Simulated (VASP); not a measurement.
# SnAs (Fm-3m) in VASP: notebook, part 2 of 2

VASP 6.6.1.

## (3) Electric field gradients, r2SCAN (19.48 Å³/atom)

This run uses another cell than the first one, of 19.48 Å³/atom.

POSCAR reads:

```
SnAs
1.0
    0.0000000000      2.6907154277      2.6907154277
    2.6907154277      0.0000000000      2.6907154277
    2.6907154277      2.6907154277      0.0000000000
Sn As
1 1
Direct
    0.0000000000      0.0000000000      0.0000000000
    0.5000000000      0.5000000000      0.5000000000
```

INCAR.step1 reads:

```
SYSTEM = SnAs
  PREC = Accurate
  ENCUT = 520
  ISMEAR = -1
  SIGMA = 0.05
  LREAL = .FALSE.
  LASPH = .TRUE.
  NELM = 100
  NBANDS = 16
  GGA = PE
  ALGO = Normal
  EDIFF = 1E-4
  LWAVE = .TRUE.
  LCHARG = .FALSE.
```

INCAR.step2 reads:

```
SYSTEM = SnAs
  PREC = Accurate
  ENCUT = 520
  EDIFF = 1E-8
  ISMEAR = -1
  SIGMA = 0.05
  LREAL = .FALSE.
  LASPH = .TRUE.
  NELM = 100
  ALGO = Normal
  ISIF = 2
  LWAVE = .FALSE.
  LCHARG = .FALSE.
  METAGGA = R2SCAN
  LMIXTAU = .TRUE.
  LEFG = .TRUE.
  NBANDS = 16
  ISTART = 1
```

KPOINTS reads:

```
regular mesh
0
G
  11 11 11
  0 0 0
```

Potentials or basis: VASP PAW PBE potentials, release 64 (Sn_d, As).

On the command line:

```console
$ cat potpaw_PBE.64/Sn_d/POTCAR potpaw_PBE.64/As/POTCAR > POTCAR
$ cp INCAR.step1 INCAR
$ mpirun -np 1 vasp_std > vasp.out
$ cp INCAR.step2 INCAR
$ mpirun -np 1 vasp_std > vasp.out
```

OUTCAR:

```text
SYSTEM = SnAs
   PREC = Accurate
   ENCUT = 520
   EDIFF = 1E-8
   ISMEAR = -1
   LREAL = .FALSE.
   LASPH = .TRUE.
   NELM = 100
   ISIF = 2
   METAGGA = R2SCAN
   ISTART = 1

 ion  position               nearest neighbor table
   1  0.000  0.000  0.000-   2 2.69   2 2.69   2 2.69   2 2.69   2 2.69   2 2.69
   2  0.500  0.500  0.500-   1 2.69   1 2.69   1 2.69   1 2.69   1 2.69   1 2.69

  LATTYP: Found a face centered cubic cell.
 ALAT       =     5.3814308554

  Lattice vectors:

 A1 = (   0.0000000000,   2.6907154277,   2.6907154277)
 A2 = (   2.6907154277,   0.0000000000,   2.6907154277)
 A3 = (   2.6907154277,   2.6907154277,   0.0000000000)

Analysis of symmetry for initial positions (statically):
=====================================================================
 Subroutine PRICEL returns:
 Original cell was already a primitive cell.

 Routine SETGRP: Setting up the symmetry group for a
 face centered cubic supercell.

[... 644 lines left out ...]
      direct lattice vectors                 reciprocal lattice vectors
     0.000000000  2.690715428  2.690715428    -0.185824184  0.185824184  0.185824184
     2.690715428  0.000000000  2.690715428     0.185824184 -0.185824184  0.185824184
     2.690715428  2.690715428  0.000000000     0.185824184  0.185824184 -0.185824184

 POSITION                                       TOTAL-FORCE (eV/Angst)
 -----------------------------------------------------------------------------------
      0.00000      0.00000      0.00000         0.000000      0.000000      0.000000
      2.69072      2.69072      2.69072        -0.000000     -0.000000     -0.000000
 -----------------------------------------------------------------------------------
    total drift:                               -0.000000      0.000000      0.000000

  FREE ENERGIE OF THE ION-ELECTRON SYSTEM (eV)
  ---------------------------------------------------
  free  energy   TOTEN  =       -39.0456026375 eV

  energy  without entropy=      -39.0415679795  energy(sigma->0) =      -39.04358531

 Electric field gradients (V/A^2)
---------------------------------------------------------------------
 ion       V_xx      V_yy      V_zz      V_xy      V_xz      V_yz
---------------------------------------------------------------------
   1      -0.000    -0.000     0.000    -0.001    -0.001    -0.001
   2      -0.000     0.000     0.000     0.000     0.000     0.000
---------------------------------------------------------------------

 Electric field gradients after diagonalization (V/A^2)
 (convention: |V_zz| > |V_xx| > |V_yy|)
----------------------------------------------------------------------
 ion       V_xx      V_yy      V_zz     asymmetry (V_yy - V_xx)/ V_zz
----------------------------------------------------------------------
   1       0.001     0.001    -0.002       0.000
   2      -0.000    -0.000     0.001       0.000
----------------------------------------------------------------------

           NMR quadrupolar parameters

 Cq : quadrupolar parameter    Cq=e*Q*V_zz/h
 eta: asymmetry parameters     (V_yy - V_xx)/ V_zz
 Q  : nuclear electric quadrupole moment in mb (millibarn)
----------------------------------------------------------------------
 ion       Cq(MHz)       eta       Q (mb)
----------------------------------------------------------------------
   1      -0.000       0.000       1.000
   2       0.000       0.000       1.000
----------------------------------------------------------------------
```

OUTCAR.step1:

```text
SYSTEM = SnAs
   PREC = Accurate
   ENCUT = 520
   ISMEAR = -1
   LREAL = .FALSE.
   LASPH = .TRUE.
[... 676 lines left out ...]
      0.00000      0.00000      0.00000        -0.000000      0.000000     -0.000000
      2.69072      2.69072      2.69072         0.000000     -0.000000      0.000000
 -----------------------------------------------------------------------------------
    total drift:                               -0.000000      0.000000      0.000000

  FREE ENERGIE OF THE ION-ELECTRON SYSTEM (eV)
  ---------------------------------------------------
  free  energy   TOTEN  =        -8.0159418975 eV

  energy  without entropy=       -8.0115492246  energy(sigma->0) =       -8.01374556
```

OSZICAR.step1:

```text
N       E                     dE             d eps       ncg     rms          rms(c)
DAV:   1     0.118297558356E+03    0.11830E+03   -0.91690E+03  1840   0.157E+03
DAV:   2     0.589290085949E+00   -0.11771E+03   -0.11406E+03  1992   0.373E+02
DAV:   3    -0.796998822510E+01   -0.85593E+01   -0.85230E+01  2320   0.819E+01
DAV:   4    -0.814057308561E+01   -0.17058E+00   -0.17056E+00  2048   0.123E+01
DAV:   5    -0.814602758601E+01   -0.54545E-02   -0.54545E-02  2552   0.213E+00    0.377E+00
DAV:   6    -0.803133118822E+01    0.11470E+00   -0.16956E-01  2608   0.461E+00    0.226E+00
DAV:   7    -0.801648039761E+01    0.14851E-01   -0.64313E-02  2544   0.201E+00    0.651E-01
DAV:   8    -0.801588236402E+01    0.59803E-03   -0.60837E-03  2320   0.925E-01    0.780E-02
DAV:   9    -0.801594189750E+01   -0.59533E-04   -0.35199E-04  2384   0.254E-01
   1 F= -.80159419E+01 E0= -.80137456E+01  d E =-.439267E-02
```

Wall time 70 s (1 thread of Intel Xeon 6975P-C (Granite Rapids), shared host); peak memory 0.18 GiB.

What came out:

| Item | Value |
| --- | --- |
| Free energy | -39.0456 eV |
| Pressure | 23.0 GPa |
| Band gap on the k mesh | zero (an odd number of electrons rules out a gap without spin polarisation) |
| Largest electric field gradient by atom | under 0.05 V/Å² on every atom |

Levels at points of the mesh, in eV from the Fermi level:
```
           k point  band 7  band 8  band 9  band 10  band 11  band 12  band 13  band 14
(0.00, 0.00, 0.00)   -1.86   -1.86   -1.86    -1.15     6.03     6.03     6.03     6.43
```

Caveat: the cell stands under pressure; the PAW data sets were made with another functional, which shifts forces and pressure a little; spin-orbit coupling is left out, which moves the levels of the heavy elements; an odd number of electrons without spin polarisation forces a metal; a magnetic or distorted state may lie lower.
